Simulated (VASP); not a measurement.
OSZICAR of a VASP run on ZrS2:

**OSZICAR**
```
       N       E                     dE             d eps       ncg     rms          rms(c)
DAV:   1     0.109468911678E+03    0.10947E+03   -0.95274E+03    80   0.785E+02
DAV:   2    -0.870437052845E+01   -0.11817E+03   -0.11786E+03    80   0.204E+02
DAV:   3    -0.227346347198E+02   -0.14030E+02   -0.14009E+02   128   0.582E+01
DAV:   4    -0.229097710536E+02   -0.17514E+00   -0.17507E+00    88   0.748E+00
DAV:   5    -0.229176401750E+02   -0.78691E-02   -0.78689E-02   112   0.106E+00    0.168E+01
DAV:   6    -0.205049009026E+02    0.24127E+01   -0.89424E+00    80   0.167E+01    0.821E+00
DAV:   7    -0.204006022647E+02    0.10430E+00   -0.11227E+00    72   0.595E+00    0.317E+00
DAV:   8    -0.204048305700E+02   -0.42283E-02   -0.13092E-01    96   0.228E+00    0.110E+00
DAV:   9    -0.204045527265E+02    0.27784E-03   -0.96432E-03    72   0.686E-01    0.507E-01
DAV:  10    -0.204039472386E+02    0.60549E-03   -0.25293E-03   104   0.316E-01    0.168E-01
DAV:  11    -0.204037853288E+02    0.16191E-03   -0.38470E-04    88   0.123E-01    0.495E-02
DAV:  12    -0.204037308843E+02    0.54445E-04   -0.74380E-05   112   0.462E-02    0.201E-02
DAV:  13    -0.204037379571E+02   -0.70728E-05   -0.17457E-04    88   0.561E-02    0.154E-02
DAV:  14    -0.204038317040E+02   -0.93747E-04   -0.49748E-05    88   0.353E-02    0.151E-02
DAV:  15    -0.204038563424E+02   -0.24638E-04   -0.17327E-05    88   0.169E-02    0.480E-03
DAV:  16    -0.204039031444E+02   -0.46802E-04   -0.60612E-06    88   0.103E-02    0.764E-03
DAV:  17    -0.204039478022E+02   -0.44658E-04   -0.25728E-06    80   0.591E-03    0.470E-03
DAV:  18    -0.204039672366E+02   -0.19434E-04   -0.10124E-06    56   0.310E-03    0.339E-03
DAV:  19    -0.204039770444E+02   -0.98078E-05   -0.66908E-07    48   0.227E-03    0.164E-03
DAV:  20    -0.204039802266E+02   -0.31822E-05   -0.22266E-07    56   0.125E-03    0.101E-03
DAV:  21    -0.204039808591E+02   -0.63249E-06   -0.35000E-08    40   0.643E-04
   1 F= -.20403981E+02 E0= -.20403981E+02  d E =-.158095E-18
```

Question: Which electronic solver shows in the log?

Answer: It is blocked Davidson (ALGO = Normal, or the opening steps of other solvers). The INCAR had ALGO = Normal.

Question: Can the final energy be trusted as converged?

Answer: Only in the sense of self-consistency. The log can't show convergence with k-mesh or cutoff, and this run used a coarse 2 × 2 × 1 mesh and 300 eV, so the energy needs checking against denser meshes and higher cutoffs. The electronic loop stopped with EDIFF = 1E-6, NELM = 100 (PBE GGA, plane waves, VASP's PBE PAW potentials (set 64)).  The cell holds a wide vacuum, so values per volume refer to the whole cell.

The cell is a sheet with vacuum, built from a generated structure.
